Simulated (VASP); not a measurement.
Level of theory: PBE GGA, VASP's PBE PAW potentials (set 64) (plane waves; VASP 6.6.1).

VASP ran on this input.

File POSCAR:
```
SnTe
4.5300620
  0.0000000000   0.7071068110   0.7071068110
  0.7071068110   0.0000000000   0.7071068110
  0.7071068110   0.7071068110   0.0000000000
Sn Te
1 1
direct
  0.0000000000   0.0000000000   0.0000000000
  0.5000000000   0.5000000000   0.5000000000
```

**KPOINTS**
```
Regular mesh
0
G
  7 7 7
0 0 0
```

**INCAR**
```
ALGO=Normal
EDIFF=1E-6
ENCUT=520
GGA=PE
ISMEAR=0
LASPH=T
LCHARG=T
LMAXMIX=4
LREAL=F
LWAVE=F
NELM=100
PREC=Accurate
SIGMA=0.05
SYSTEM=SnTe
```

POTCAR, in this order: Sn_d Te (PBE.64 set). Program: vasp_std.

Output

File OSZICAR:
```
       N       E                     dE             d eps       ncg     rms          rms(c)
DAV:   1     0.123282635781E+03    0.12328E+03   -0.98589E+03   566   0.163E+03
DAV:   2     0.323005395828E+01   -0.12005E+03   -0.11767E+03   596   0.369E+02
DAV:   3    -0.732512061606E+01   -0.10555E+02   -0.10511E+02   704   0.992E+01
DAV:   4    -0.762186331998E+01   -0.29674E+00   -0.29666E+00   644   0.178E+01
DAV:   5    -0.763337354690E+01   -0.11510E-01   -0.11510E-01   854   0.336E+00    0.414E+00
DAV:   6    -0.756659657295E+01    0.66777E-01   -0.17324E-01   662   0.307E+00    0.261E+00
DAV:   7    -0.756774303421E+01   -0.11465E-02   -0.56581E-02   692   0.131E+00    0.876E-01
DAV:   8    -0.756846592086E+01   -0.72289E-03   -0.72037E-03   626   0.803E-01    0.153E-01
DAV:   9    -0.756854859828E+01   -0.82677E-04   -0.63245E-04   724   0.263E-01    0.401E-02
DAV:  10    -0.756857072258E+01   -0.22124E-04   -0.77778E-05   590   0.748E-02    0.238E-02
DAV:  11    -0.756857883951E+01   -0.81169E-05   -0.33149E-05   608   0.455E-02    0.190E-02
DAV:  12    -0.756857878364E+01    0.55869E-07   -0.21088E-06   662   0.944E-03
   1 F= -.75685788E+01 E0= -.75685788E+01  d E =-.613556E-14
```

### OUTCAR
```
------------------------ aborting loop because EDIFF is reached ----------------------------------------
  FORCE on cell =-STRESS in cart. coord.  units (eV):
  Direction    XX          YY          ZZ          XY          YZ          ZX
  --------------------------------------------------------------------------------------
  Total       -0.0173229     -0.0173229     -0.0173229      0.0000000      0.0000000     -0.0000000
  in kB       -0.4222150     -0.4222150     -0.4222150      0.0000000      0.0000000     -0.0000000
  external PRESSURE =      -0.4222150 kB  Pullay stress =       0.0000000 kB
  volume of cell :       65.74
      direct lattice vectors                 reciprocal lattice vectors
     0.000000000  3.203237694  3.203237694    -0.156092069  0.156092069  0.156092069
     3.203237694  0.000000000  3.203237694     0.156092069 -0.156092069  0.156092069
     3.203237694  3.203237694  0.000000000     0.156092069  0.156092069 -0.156092069
 POSITION                                       TOTAL-FORCE (eV/Angst)
 -----------------------------------------------------------------------------------
      0.00000      0.00000      0.00000        -0.000000      0.000000     -0.000000
      3.20324      3.20324      3.20324         0.000000     -0.000000      0.000000
 -----------------------------------------------------------------------------------
    total drift:                               -0.000000      0.000000      0.000000
  FREE ENERGIE OF THE ION-ELECTRON SYSTEM (eV)
  ---------------------------------------------------
  free  energy   TOTEN  =        -7.5685787836 eV

  energy  without entropy=       -7.5685787836  energy(sigma->0) =       -7.56857878
```
(Selected blocks of OUTCAR.)

File OUTCAR:
```
 val. band max:        6.0653776699   @ k =   0.4286   0.0000   0.0000

 cond. band min:       6.7291770292   @ k =   0.4286   0.0000   0.0000


 Fermi energy:         6.3173612460

 k-point     1 :       0.0000    0.0000    0.0000
  band No.  band energies     occupation
      1     -15.5370      2.00000
      2     -15.5370      2.00000
      3     -15.5337      2.00000
      4     -15.5337      2.00000
      5     -15.5337      2.00000
      6      -6.0990      2.00000
      7       1.4833      2.00000
      8       4.3374      2.00000
      9       4.3374      2.00000
     10       4.3374      2.00000
     11       9.5939      0.00000
     12       9.5939      0.00000
     13       9.5939      0.00000
     14      11.1898      0.00000

 k-point     2 :       0.1429    0.0000    0.0000
  band No.  band energies     occupation
      1     -15.5376      2.00000
      2     -15.5376      2.00000
      3     -15.5334      2.00000
      4     -15.5327      2.00000
      5     -15.5327      2.00000
      6      -5.9409      2.00000
      7       0.7453      2.00000
      8       4.3681      2.00000
      9       4.3681      2.00000
     10       4.8310      2.00000
     11       8.8223      0.00000
     12       8.8223      0.00000
     13       8.8333      0.00000
     14      11.1454      0.00000

 k-point     3 :       0.2857    0.0000    0.0000
  band No.  band energies     occupation
      1     -15.5393      2.00000
      2     -15.5393      2.00000
      3     -15.5328      2.00000
      4     -15.5303      2.00000
      5     -15.5303      2.00000
      6      -5.5117      2.00000
      7      -0.5618      2.00000
      8       4.4771      2.00000
      9       4.4771      2.00000
     10       5.5134      2.00000
     11       7.6635      0.00000
     12       7.6644      0.00000
     13       7.6644      0.00000
     14      11.7830      0.00000

 k-point     4 :       0.4286    0.0000    0.0000
  band No.  band energies     occupation
...
```

Unless said otherwise, spin-orbit coupling is left out, though it shifts the bands of the heavy elements here.

The compound is SnTe in the rock salt structure, which distorts at low temperature. It was relaxed first. Its band edges lie at or near L (0.5, 0, 0), which the 7×7×7 mesh misses, so the band edges printed above are only those on the mesh and overstate the gap.
